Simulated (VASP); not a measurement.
Computed with PW91 GGA, VASP's PBE PAW potentials (set 64) (plane waves; VASP).

A VASP calculation is set up with these files.

### KPOINTS
```
k-points along high-symmetry lines
10
Line-mode
Reciprocal
  0.000000   0.000000   0.000000 ! GAMMA
  0.000000   0.500000   0.000000 ! M

  0.000000   0.500000   0.000000 ! M
 -0.333333   0.666667   0.000000 ! K

 -0.333333   0.666667   0.000000 ! K
  0.000000   0.000000   0.000000 ! GAMMA

  0.000000   0.000000   0.000000 ! GAMMA
  0.000000   0.000000   0.500000 ! A

  0.000000   0.000000   0.500000 ! A
  0.000000   0.500000   0.500000 ! L

  0.000000   0.500000   0.500000 ! L
 -0.333333   0.666667   0.500000 ! H

 -0.333333   0.666667   0.500000 ! H
  0.000000   0.000000   0.500000 ! A

  0.000000   0.500000   0.500000 ! L
  0.000000   0.500000   0.000000 ! M

 -0.333333   0.666667   0.500000 ! H
 -0.333333   0.666667   0.000000 ! K
```

POSCAR:
```
MgB2
1
    1.5408594560    -2.6688463715    -0.0000000000
    1.5408594560     2.6688463715    -0.0000000000
    0.0000000000    -0.0000000000     3.5047319540
Mg B
1 2
Direct
  1.0000000000   1.0000000000   0.0000000000
  0.3333330000   0.6666670000   0.5000000000
  0.6666670000   0.3333330000   0.5000000000
```

### INCAR
```
# general
SYSTEM  =  MgB2
PREC    =  Accurate
ENCUT   =  520
LREAL   =  .False.
LASPH   =  .True.
ICHARG  =  11

# electronic loop
EDIFF   =  1E-7
NELM    =  100
ALGO    =  Normal

# smearing
ISMEAR  =  0
SIGMA   =  0.05

# functional
GGA     =  91

# output
LWAVE   =  .False.
LCHARG  =  .False.
LORBIT  =  11
```

POTCAR, in this order: Mg B (PBE.64 set). Program: vasp_std. Read from the step before: CHGCAR.

Output of the run:

OSZICAR:
```
       N       E                     dE             d eps       ncg     rms          rms(c)
DAV:   1     0.596911933125E+01    0.59691E+01   -0.38588E+03  1536   0.836E+02
DAV:   2    -0.141854500088E+02   -0.20155E+02   -0.19048E+02  2080   0.101E+02
DAV:   3    -0.144503756245E+02   -0.26493E+00   -0.26052E+00  1816   0.138E+01
DAV:   4    -0.144509364536E+02   -0.56083E-03   -0.56075E-03  2152   0.591E-01
DAV:   5    -0.144509377370E+02   -0.12834E-05   -0.12832E-05  1896   0.179E-02
DAV:   6    -0.144509377460E+02   -0.89884E-08   -0.91853E-08  2184   0.119E-03
   1 F= -.14450938E+02 E0= -.14449910E+02  d E =-.205490E-02
```

**OUTCAR**
```
 val. band max:        5.7791499269   @ k =   0.0000   0.0000   0.2222

 cond. band min:       5.8096298233   @ k =  -0.3333   0.6667   0.1667



 k-point     1 :       0.0000    0.0000    0.0000
  band No.  band energies     occupation
      1      -7.1410      2.00000
      2       2.3942      2.00000
      3       5.6283      2.00000
      4       5.6283      2.00000
      5       7.0634      0.00000
      6      11.5988      0.00000
      7      11.5988      0.00000
      8      13.3840      0.00000

 k-point     2 :       0.0000    0.0556    0.0000
  band No.  band energies     occupation
      1      -7.0874      2.00000
      2       2.4464      2.00000
      3       5.3452      2.00000
      4       5.4960      2.00000
      5       7.1099      0.00000
      6      11.5724      0.00000
      7      11.8396      0.00000
      8      13.5024      0.00000

 k-point     3 :       0.0000    0.1111    0.0000
  band No.  band energies     occupation
      1      -6.9268      2.00000
      2       2.6028      2.00000
      3       4.6006      2.00000
      4       5.1571      2.00000
      5       7.2548      0.00000
      6      11.4180      0.00000
      7      12.5019      0.00000
      8      13.8631      0.00000

 k-point     4 :       0.0000    0.1667    0.0000
  band No.  band energies     occupation
      1      -6.6601      2.00000
      2       2.8616      2.00000
      3       3.5915      2.00000
      4       4.7222      2.00000
      5       7.4975      0.00000
      6      11.1314      0.00000
      7      13.4685      0.00000
      8      13.6837      0.00000

 k-point     5 :       0.0000    0.2222    0.0000
  band No.  band energies     occupation
      1      -6.2887      2.00000
      2       2.4670      2.00000
      3       3.2195      2.00000
      4       4.2779      2.00000
      5       7.8270      0.00000
      6      10.8059      0.00000
      7      12.6818      0.00000
      8      14.6142      0.00000
...
```

The density is held fixed in this step, so its total energy and stress have no physical meaning. The occupations and the Fermi level come from the k-points of the path alone, so they aren't physical either. MgB2 is a metal: the band edges printed above don't enclose a gap, and the boron σ bands at Γ, listed as full, lie above the Fermi level of a proper mesh.

The compound is MgB2 in the AlB2 type structure. It was relaxed first.
